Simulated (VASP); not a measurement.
Given:

```xyz
2
Lattice="0.0000 2.1244 2.1244 2.1244 0.0000 2.1244 2.1244 2.1244 0.0000" Properties=species:S:1:pos:R:3 pbc="T T T"
Ti     0.0000     0.0000     0.0000
N      2.1244     2.1244     2.1244
```

All values below come from PBE GGA, VASP's PBE PAW potentials (set 64) (plane waves; VASP). Numerical set-up: 600 eV cut-off, 14×14×14 Γ-centred mesh, first-order Methfessel-Paxton smearing of 0.10 eV, potentials Ti_sv N.

Each relaxation starts from this cell; other phases were not tried.

Problem. The cell is relaxed at 20 GPa. What happens?

Solution. The volume per atom goes from 9.59 to 9.00 Å³ (-6.1 %), and the cell becomes a = b = c = 4.160 Å, α = β = γ = 90.00°, space group Fm-3m.

Problem. The cell is relaxed at 30 GPa. What happens?

Solution. The volume per atom goes from 9.59 to 8.76 Å³ (-8.6 %), and the cell becomes a = b = c = 4.123 Å, α = β = γ = 90.00°, space group Fm-3m.

Failed runs are left out, and for metals the shear rows, which the mesh's noise covers.

The compound is TiN in the rock salt structure. The electron count is odd and the run is not spin-polarised, which forces a metal.
